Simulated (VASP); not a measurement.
# TlRhO2 (Cm) in VASP: single point with PBEsol

Aim: the single point of TlRhO2 with PBEsol.

Everything below comes from runs of VASP 6.6.1. Logs are shortened: lines on timing, memory, paths and dates and some standing lists are left out, and cuts for length are marked.

**1. The cell of the first run**

The structure is monoclinic, space group Cm (No. 8). Conventional cell: a = 5.455 Å, b = 3.148 Å, c = 6.707 Å, α = 90.00°, β = 104.02°, γ = 90.00°. Tl (site symmetry m) has 6 O at 2.57 to 3.37 Å and 6 Tl at 3.15 Å and 1 Rh at 3.42 Å within 3.5 Å. Within 2.7 Å of Rh (site symmetry m) lie 6 O at 2.03 to 2.04 Å. Within 2.8 Å of O (site symmetry m) lie 3 Rh at 2.03 to 2.04 Å and 3 O at 2.59 Å and 2 Tl at 2.79 Å. Within 2.7 Å of O (site symmetry m) lie 3 Rh at 2.04 Å and 1 Tl at 2.57 Å and 3 O at 2.59 Å.

**2. Single point, PBEsol**

INCAR

```
PREC     = Accurate       # precision mode
ENCUT    = 520            # plane-wave cutoff, eV
EDIFF    = 1E-6           # SCF threshold, eV
ISMEAR   = 1              # smearing method
SIGMA    = 0.2            # smearing width, eV
LREAL    = F              # projectors in reciprocal space
LASPH    = T              # aspherical terms in the spheres
NELM     = 100            # most SCF steps
ALGO     = Normal         # electronic algorithm
ISIF     = 2              # what is computed and relaxed
LWAVE    = F              # write WAVECAR
LCHARG   = F              # write CHGCAR
GGA      = PS             # functional
NBANDS   = 28             # bands
```

KPOINTS

```
Automatic mesh
0
Gamma
  16 16 6
```

POSCAR

```
TlRhO2
1.0
    2.7274260917     -1.5739605531     -0.0310285635
    2.7274260917      1.5739605531     -0.0310285635
   -1.5501279044      0.0000000000      6.5250873325
Tl Rh O
1 1 2
Direct
    0.9308643418      0.9308643418      0.9955375838
    0.5678109260      0.5678109260      0.5013725335
    0.2779784834      0.2779784834      0.6429738610
    0.8595760663      0.8595760663      0.3601160217
```

Potentials or basis: VASP PAW PBE potentials, release 64 (Tl_d, Rh_pv, O).

On the command line:

```
cat potpaw_PBE.64/Tl_d/POTCAR potpaw_PBE.64/Rh_pv/POTCAR potpaw_PBE.64/O/POTCAR > POTCAR
mpirun -np 1 vasp_std > vasp.out
```

OUTCAR:

```text
PREC = Accurate
   ENCUT = 520
   EDIFF = 1E-6
   ISMEAR = 1
   LREAL = F
   LASPH = T
   NELM = 100
   ISIF = 2
   GGA = PS

 ion  position               nearest neighbor table
   1  0.931  0.931  0.996-   4 2.57   3 2.79   3 2.79   2 3.42   2 3.65   2 3.65
   2  0.568  0.568  0.501-   3 2.03   4 2.04   4 2.04   4 2.04   3 2.04   3 2.04   1 3.42   1 3.65
                             1 3.65
   3  0.278  0.278  0.643-   2 2.03   2 2.04   2 2.04   1 2.79   1 2.79
   4  0.860  0.860  0.360-   2 2.04   2 2.04   2 2.04   1 2.57

  LATTYP: Found a base centered monoclinic cell.
 ALAT       =     5.4552051684
 B/A-ratio  =     0.5770490768
 C/A-ratio  =     1.2294107354
 COS(beta)  =    -0.2421844441

  Lattice vectors:

 A1 = (   2.7274260917,  -1.5739605531,  -0.0310285635)
 A2 = (   2.7274260917,   1.5739605531,  -0.0310285635)
 A3 = (  -1.5501279044,   0.0000000000,   6.5250873325)

Analysis of symmetry for initial positions (statically):
=====================================================================
 Subroutine PRICEL returns:
 Original cell was already a primitive cell.

 Routine SETGRP: Setting up the symmetry group for a
 base centered monoclinic supercell.

 Subroutine GETGRP returns: Found  2 space group operations
 (whereof  2 operations were pure point group operations)
 out of a pool of  4 trial point group operations.

The static configuration has the point symmetry C_1h.

Analysis of symmetry for dynamics (positions and initial velocities):
=====================================================================
 Subroutine PRICEL returns:
 Original cell was already a primitive cell.

 Routine SETGRP: Setting up the symmetry group for a
 base centered monoclinic supercell.

 Subroutine GETGRP returns: Found  2 space group operations
 (whereof  2 operations were pure point group operations)
 out of a pool of  4 trial point group operations.

The dynamic configuration has the point symmetry C_1h.

 Subroutine INISYM returns: Found  2 space group operations
 (whereof  2 operations are pure point group operations),
 and found     1 'primitive' translations

----------------------------------------------------------------------------------------

                                     Primitive cell

  volume of cell :      55.8712

  direct lattice vectors                    reciprocal lattice vectors
     2.727426092 -1.573960553 -0.031028563     0.183819825 -0.317669969  0.043669031
     2.727426092  1.573960553 -0.031028563     0.183819825  0.317669969  0.043669031
    -1.550127904  0.000000000  6.525087333     0.001748226  0.000000000  0.153669970

  length of vectors
     3.149153486  3.149153486  6.706687798     0.369609147  0.369609147  0.153679914

  position of ions in fractional coordinates (direct lattice)
     0.930864342  0.930864342  0.995537584
     0.567810926  0.567810926  0.501372534
     0.277978483  0.277978483  0.642973861
     0.859576066  0.859576066  0.360116022

  ion indices of the primitive-cell ions
   primitive index   ion index
                 1           1
                 2           2
                 3           3
                 4           4

----------------------------------------------------------------------------------------

 KPOINTS: Automatic mesh

Automatic generation of k-mesh.
 Grid dimensions read from file:
 generate k-points for:   16   16    6

 Generating k-lattice:

  Cartesian coordinates                     Fractional coordinates (reciprocal lattice)
     0.011488739 -0.019854373  0.002729314     0.062500000 -0.000000000  0.000000000
     0.011488739  0.019854373  0.002729314    -0.000000000  0.062500000  0.000000000
     0.000291371  0.000000000  0.025611662    -0.000000000 -0.000000000  0.166666667

  Length of vectors
     0.023100572  0.023100572  0.025613319

  Shift w.r.t. Gamma in fractional coordinates (k-lattice)
     0.000000000  0.000000000  0.000000000

 Subroutine IBZKPT returns following result:
 ===========================================

 Found    418 irreducible k-points:

 Following reciprocal coordinates:
            Coordinates               Weight
  0.000000  0.000000  0.000000      1.000000
  0.062500  0.000000  0.000000      4.000000
  0.125000  0.000000  0.000000      4.000000
  0.187500 -0.000000  0.000000      4.000000
  0.250000  0.000000  0.000000      4.000000
  0.312500 -0.000000 -0.000000      4.000000
[... 16 lines left out ...]
 -0.125000  0.062500  0.000000      4.000000
 -0.062500  0.062500  0.000000      2.000000
 [... further k-points ...]
   k-points           NKPTS =    418   k-points in BZ     NKDIM =    418   number of bands    NBANDS=     28
   number of dos      NEDOS =    301   number of ions     NIONS =      4
   total plane-waves  NPLWV =  28800
   dimension x,y,z NGX =    24 NGY =   24 NGZ =   50
   dimension x,y,z NGXF=    48 NGYF=   48 NGZF=  100
   ions per type =               1   1   2
   NGX,Y,Z   is equivalent  to a cutoff of  12.67, 12.67, 12.39 a.u.
   NGXF,Y,Z  is equivalent  to a cutoff of  25.34, 25.34, 24.79 a.u.
 SYSTEM =  unknown system
   PREC   = accura    normal or accurate (medium, high low for compatibility)
   ISTART =      0    job   : 0-new  1-cont  2-samecut
   ICHARG =      2    charge: 1-file 2-atom 10-const
   ISPIN  =      1    spin polarized calculation?
   LNONCOLLINEAR =      F non collinear calculations
   LSORBIT =      F    spin-orbit coupling
   LASPH  =      T    aspherical Exc in radial PAW
   ENCUT  =  520.0 eV  38.22 Ry    6.18 a.u.   5.86  5.86 12.47*2*pi/ulx,y,z
   NELM   =    100;   NELMIN=  2; NELMDL= -5     # of ELM steps
   EDIFF  = 0.1E-05   stopping-criterion for ELM
   LREAL  =      F    real-space projection
   EDIFFG = 0.1E-04   stopping-criterion for IOM
   NSW    =      0    number of steps for IOM
   IBRION =     -1    ionic relax: 0-MD 1-quasi-New 2-CG
   NFREE  =      0    steps in history (QN), initial steepest desc. (CG)
   ISIF   =      2    stress and relaxation
   ISYM   =      2    0-nonsym 1-usesym 2-fastsym
   POTIM  = 0.5000    time-step for ionic-motion
   TEBEG  =    0.0;   TEEND  =   0.0 temperature during run
   PSTRESS=    0.0 pullay stress
   NELECT =      40.0000    total number of electrons
   NUPDOWN=      -1.0000    fix difference up-down
   EMIN   =  10.00;   EMAX   =-10.00  energy-range for DOS
   EFERMI =   0.00;   METHOD = LEGACY
   ISMEAR =     1;   SIGMA  =   0.20  broadening in eV -4-tet -1-fermi 0-gaus
   EFERMI_NEDOS =   21; number of points for ismear=-14 and -15
   IALGO  =     38    algorithm
   IMIX   =      4    mixing-type and parameters
     AMIX     =   0.40;   BMIX     =  1.00
     AMIX_MAG =   1.60;   BMIX_MAG =  1.00
  volume/ion in A,a.u.               =      13.97        94.26
  Fermi-wavevector in a.u.,A,eV,Ry     =   1.464532  2.767564 29.182513  2.144854
  Thomas-Fermi vector in A             =   2.580497
   LORBIT       =      0    0 simple, 1 ext, 2 COOP (PROOUT), +10 PAW based schemes
   GGA     = PS    functional components
   LHFCALC =     F    Hartree Fock is set to
   AEXX    =    0.0000 exact exchange contribution
   IVDW    =     0    specifies the selected vdW correction
   LEPSILON=     F    determine dielectric tensor
   LRPA    =     F    only Hartree local field effects (RPA)
 non-spin polarized calculation
 Methfessel and Paxton  Order N= 1 SIGMA  =   0.20
  energy-cutoff  :      520.00
  volume of cell :       55.87
 maximum number of plane-waves:      1520
   NGX = 11   NGY = 11   NGZ = 25

 number of electron      40.0000004 magnetization

 Free energy of the ion-electron system (eV)
  ---------------------------------------------------
  ext. energy  EPLUGINS =         0.00000000
  ---------------------------------------------------
  free energy    TOTEN  =       -23.91045982 eV

  energy without entropy =      -23.91134909  energy(sigma->0) =      -23.91075624

 E-fermi :   7.1931     XC(G=0): -11.8003

 val. band max:        7.1923518712   @ k =   0.1875   0.0625   0.3333
 cond. band min:       7.1997188635   @ k =   0.1875   0.1250   0.3333
 fundamental gap:      0.0073669923
 Fermi energy:         7.1930822323

 k-point     1 :       0.0000    0.0000    0.0000
  band No.  band energies     occupation
      1     -39.5911      2.00000
      2     -39.5903      2.00000
      3     -39.4228      2.00000
      4     -12.4956      2.00000
      5     -10.7553      2.00000
      6      -4.8373      2.00000
[... 20 lines left out ...]
     27      19.7487      0.00000
     28      20.0078      0.00000

 k-point     2 :       0.0625    0.0000    0.0000
  band No.  band energies     occupation
      1     -39.5963      2.00000
      2     -39.5917      2.00000
      3     -39.4219      2.00000
      4     -12.4558      2.00000
      5     -10.7775      2.00000
      6      -4.7993      2.00000
[... 20 lines left out ...]
     27      19.6050      0.00000
     28      19.7288      0.00000

 k-point     3 :       0.1250    0.0000    0.0000
  band No.  band energies     occupation
      1     -39.6117      2.00000
      2     -39.5952      2.00000
      3     -39.4195      2.00000
      4     -12.3415      2.00000
      5     -10.8397      2.00000
      6      -4.7234      2.00000
[... 20 lines left out ...]
     27      18.8181      0.00000
     28      19.7284      0.00000

 k-point     4 :       0.1875   -0.0000    0.0000
  band No.  band energies     occupation
      1     -39.6345      2.00000
      2     -39.6003      2.00000
      3     -39.4159      2.00000
      4     -12.1675      2.00000
      5     -10.9297      2.00000
      6      -4.7298      2.00000
[... 20 lines left out ...]
     27      18.2958      0.00000
     28      19.7273      0.00000

 k-point     5 :       0.2500    0.0000    0.0000
  band No.  band energies     occupation
      1     -39.6614      2.00000
      2     -39.6064      2.00000
      3     -39.4116      2.00000
      4     -11.9588      2.00000
      5     -11.0296      2.00000
      6      -4.8025      2.00000
[... 20 lines left out ...]
     27      18.6711      0.00000
     28      19.5840      0.00000

 k-point     6 :       0.3125   -0.0000   -0.0000
  band No.  band energies     occupation
      1     -39.6881      2.00000
      2     -39.6125      2.00000
      3     -39.4073      2.00000
      4     -11.7518      2.00000
      5     -11.1168      2.00000
      6      -4.8862      2.00000
[... 463 lines left out ...]
      5     -11.0869      2.00000
      6      -4.8085      2.00000
[... 20 lines left out ...]
     27      18.6440      0.00000
     28      19.5794      0.00000

 k-point    22 :      -0.1875    0.0625   -0.0000
  band No.  band energies     occupation
      1     -39.6496      2.00000
      2     -39.6050      2.00000
      3     -39.4133      2.00000
      4     -12.0418      2.00000
      5     -10.9915      2.00000
      6      -4.7253      2.00000
[... 20 lines left out ...]
     27      18.5299      0.00000
     28      19.9705      0.00000

 k-point    23 :      -0.1250    0.0625    0.0000
  band No.  band energies     occupation
      1     -39.6254      2.00000
      2     -39.5987      2.00000
      3     -39.4173      2.00000
      4     -12.2343      2.00000
      5     -10.8958      2.00000
      6      -4.6728      2.00000
[... 20 lines left out ...]
     27      18.0650      0.00000
     28      20.3841      0.00000

 k-point    24 :      -0.0625    0.0625    0.0000
  band No.  band energies     occupation
      1     -39.6067      2.00000
      2     -39.5940      2.00000
      3     -39.4203      2.00000
      4     -12.3787      2.00000
      5     -10.8194      2.00000
      6      -4.7346      2.00000
[... 20 lines left out ...]
     27      18.6087      0.00000
     28      20.1654      0.00000

 [... further k-points ...]

------------------------ aborting loop because EDIFF is reached ----------------------------------------

  FORCE on cell =-STRESS in cart. coord.  units (eV):
  Direction    XX          YY          ZZ          XY          YZ          ZX
  --------------------------------------------------------------------------------------
  -------------------------------------------------------------------------------------
  Total        0.0152119      0.0140419     -0.0401912      0.0000000      0.0000000     -0.0058157
  in kB        0.4362215      0.4026690     -1.1525345      0.0000000      0.0000000     -0.1667721
  external PRESSURE =      -0.1045480 kB  Pullay stress =       0.0000000 kB

 VOLUME and BASIS-vectors are now :
 -----------------------------------------------------------------------------
  energy-cutoff  :      520.00
  volume of cell :       55.87
      direct lattice vectors                 reciprocal lattice vectors
     2.727426092 -1.573960553 -0.031028563     0.183819825 -0.317669969  0.043669031
     2.727426092  1.573960553 -0.031028563     0.183819825  0.317669969  0.043669031
    -1.550127904  0.000000000  6.525087333     0.001748226  0.000000000  0.153669970

 POSITION                                       TOTAL-FORCE (eV/Angst)
 -----------------------------------------------------------------------------------
      3.53452      0.00000      6.43820         0.001999      0.000000     -0.002268
      2.32013      0.00000      3.23626         0.002434      0.000000     -0.001024
      0.51964      0.00000      4.17821        -0.001410      0.000000      0.010037
      4.13063      0.00000      2.29645        -0.003023      0.000000     -0.006745
 -----------------------------------------------------------------------------------
    total drift:                                0.000477     -0.000000      0.000466

  FREE ENERGIE OF THE ION-ELECTRON SYSTEM (eV)
  ---------------------------------------------------
  free  energy   TOTEN  =       -23.9104598206 eV

  energy  without entropy=      -23.9113490884  energy(sigma->0) =      -23.91075624
```

Run time: 7.3 min. Hardware: 1 thread of Intel Xeon Platinum 8259CL at 2.50GHz (Skylake/Cascade Lake), shared host; peak memory 0.67 GiB.

Results:

```
Free energy            : -23.9105 eV
Pressure               : 0.0 GPa
Largest force          : 0.010 eV/Å
Band gap on the k mesh : zero (bands 20 and 21 overlap by 0.79 eV)
```

Forces in eV/Å, atoms in the order of the input:
```
Tl   0.002  0.000 -0.002
Rh   0.002  0.000 -0.001
O   -0.001  0.000  0.010
O   -0.003  0.000 -0.007
```

Caveat: the PAW data sets were made with another functional, which shifts forces and pressure a little; spin-orbit coupling is left out, which moves the levels of the heavy elements.
